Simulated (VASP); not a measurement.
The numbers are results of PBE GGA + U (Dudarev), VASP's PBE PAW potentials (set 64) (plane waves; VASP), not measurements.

VASP ran on this input.

INCAR:
```
! general
SYSTEM    = Ba(ZnAs)2
PREC      = Accurate
ENCUT     = 400   ! plane-wave cut-off (eV)
LREAL     = F
LASPH     = T

! electronic loop
EDIFF     = 1E-6   ! SCF stop (eV)
NELM      = 100   ! most electronic steps
ALGO      = Normal   ! blocked Davidson
LMAXMIX   = 4   ! l cut-off of mixed one-centre charges

! smearing
ISMEAR    = 1
SIGMA     = 0.1

! functional
GGA       = PE

! DFT+U
LDAU      = T
LDAUTYPE  = 2
LDAUL     = -1 2 -1
LDAUU     = 0 6.0 0
LDAUJ     = 0 0 0
LDAUPRINT = 1

! ions
ISIF      = 2   ! forces and stress, cell fixed

! output
LWAVE     = F
LCHARG    = F
LORBIT    = 10
```

### POSCAR
```
Ba(ZnAs)2
1
   -2.0537850000     2.0537850000     6.8109750000
    2.0537850000    -2.0537850000     6.8109750000
    2.0537850000     2.0537850000    -6.8109750000
Ba Zn As
1 2 2
Direct
  0.0000000000   0.0000000000   0.0000000000
  0.7500000000   0.2500000000   0.5000000000
  0.2500000000   0.7500000000   0.5000000000
  0.6386100000   0.6386100000   0.0000000000
  0.3613900000   0.3613900000   0.0000000000
```

File KPOINTS:
```
Automatic mesh
0
Gamma
10 10 10
0 0 0
```

POTCAR, in this order: Ba_sv Zn As (PBE.64 set). Program: vasp_std.

Output of the run:

### OSZICAR
```
       N       E                     dE             d eps       ncg     rms          rms(c)
DAV:   1     0.279721583358E+03    0.27972E+03   -0.17955E+04  5304   0.156E+03
DAV:   2     0.103500596078E+02   -0.26937E+03   -0.26452E+03  5658   0.339E+02
DAV:   3    -0.158441443483E+02   -0.26194E+02   -0.25810E+02  6122   0.118E+02
DAV:   4    -0.164961438531E+02   -0.65200E+00   -0.65055E+00  7138   0.163E+01
DAV:   5    -0.165040331719E+02   -0.78893E-02   -0.78762E-02  6640   0.157E+00    0.745E+00
DAV:   6    -0.156819147142E+02    0.82212E+00   -0.31744E+00  6420   0.240E+01    0.564E+00
DAV:   7    -0.156572078008E+02    0.24707E-01   -0.81488E-01  5658   0.548E+00    0.236E+00
DAV:   8    -0.156612789967E+02   -0.40712E-02   -0.30423E-02  6320   0.127E+00    0.689E-01
DAV:   9    -0.156620873276E+02   -0.80833E-03   -0.42995E-03  5938   0.938E-01    0.754E-02
DAV:  10    -0.156622549469E+02   -0.16762E-03   -0.97318E-04  5924   0.325E-01    0.484E-02
DAV:  11    -0.156623578590E+02   -0.10291E-03   -0.20684E-04  5718   0.116E-01    0.220E-02
DAV:  12    -0.156623651796E+02   -0.73206E-05   -0.21881E-05  6612   0.373E-02    0.114E-02
DAV:  13    -0.156623646847E+02    0.49486E-06   -0.25975E-06  4248   0.111E-02
   1 F= -.15662365E+02 E0= -.15662357E+02  d E =-.218292E-04
```

OUTCAR:
```
------------------------ aborting loop because EDIFF is reached ----------------------------------------
  FORCE on cell =-STRESS in cart. coord.  units (eV):
  Direction    XX          YY          ZZ          XY          YZ          ZX
  --------------------------------------------------------------------------------------
  Total        0.8416129      0.8416129      0.5593132      0.0000000      0.0000000     -0.0000000
  in kB       11.7339368     11.7339368      7.7980577      0.0000000      0.0000000     -0.0000000
  external PRESSURE =      10.4219771 kB  Pullay stress =       0.0000000 kB
  volume of cell :      114.92
      direct lattice vectors                 reciprocal lattice vectors
    -2.053785000  2.053785000  6.810975000     0.000000000  0.243452942  0.073410929
     2.053785000 -2.053785000  6.810975000     0.243452942  0.000000000  0.073410929
     2.053785000  2.053785000 -6.810975000     0.243452942  0.243452942  0.000000000
  FREE ENERGIE OF THE ION-ELECTRON SYSTEM (eV)
  ---------------------------------------------------
  free  energy   TOTEN  =       -15.6623646847 eV

  energy  without entropy=      -15.6623428555  energy(sigma->0) =      -15.66235741

 total charge

# of ion       s       p       d       tot
------------------------------------------
    1        2.009   5.594   0.297   7.900
    2        0.530   0.444   9.866  10.841
    3        0.530   0.444   9.866  10.841
    4        1.216   1.585   0.020   2.821
    5        1.216   1.585   0.020   2.821
--------------------------------------------------
tot          5.501   9.653  20.070  35.223
```
(Selected blocks of OUTCAR.)

The structure comes from a computed database's BaZn2As2 entry (I4/mmm); how it stands against other phases isn't given here. The cell was not relaxed at this level. The run is one of a series of settings (LDAU = .TRUE., LDAUJ = 0 0 0, LDAUL = -1 2 -1, LDAUTYPE = 2, LDAUU = 0 6.0 0 against the base run), some of them coarse on purpose.
